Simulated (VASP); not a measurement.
```yaml
crystal:
  lattice:
    - [0.00000, 3.08817, 3.08817]
    - [3.08817, 0.00000, 3.08817]
    - [3.08817, 3.08817, 0.00000]
  atoms:
    - { symbol: Ba, position: [0.00000, 0.00000, 0.00000] }
    - { symbol: F, position: [0.25000, 0.25000, 0.25000] }
    - { symbol: F, position: [0.75000, 0.75000, 0.75000] }
```

Method: PBEsol GGA, VASP's PBE PAW potentials (set 64) (plane waves; VASP 6.6.1). Numerical set-up: 520 eV cut-off, 7×7×7 Γ-centred mesh, tetrahedra with Blöchl corrections, potentials Ba_sv F.

Unless said otherwise, spin-orbit coupling is left out, though it shifts the bands of the heavy elements here.

Task: Tabulate the total density of states (states/eV per cell) against energy (eV; zero at the valence-band maximum or, without a gap, the Fermi level).

Result: 
```
E (eV)  DOS (states/eV)
------  ---------------
-9.95              0.00
-9.47              0.00
-8.87              0.00
-8.39              0.00
-7.91              12.6
-7.43              0.00
-6.83              0.00
-6.35              0.00
-5.87              0.00
-5.39              0.00
-4.79              0.00
-4.31              0.00
-3.83              0.00
-3.35              0.00
-2.75              0.00
-2.27              0.00
-1.79              0.00
-1.31              4.05
-0.71              7.00
-0.23              13.3
0.25               0.00
0.73               0.00
1.33               0.00
1.81               0.00
2.29               0.00
2.77               0.00
3.37               0.00
3.85               0.00
4.33               0.00
4.81               0.00
5.41               0.00
5.89               0.00
6.37               0.00
6.85               0.01
7.45               1.33
7.93               2.29
8.41               0.48
8.89               0.07
9.49               7.43
9.97               1.21
```
Within 2 eV below the valence-band maximum the largest weight inside VASP's projection spheres is F p.

The compound is BaF2 in the fluorite structure. It was relaxed first.
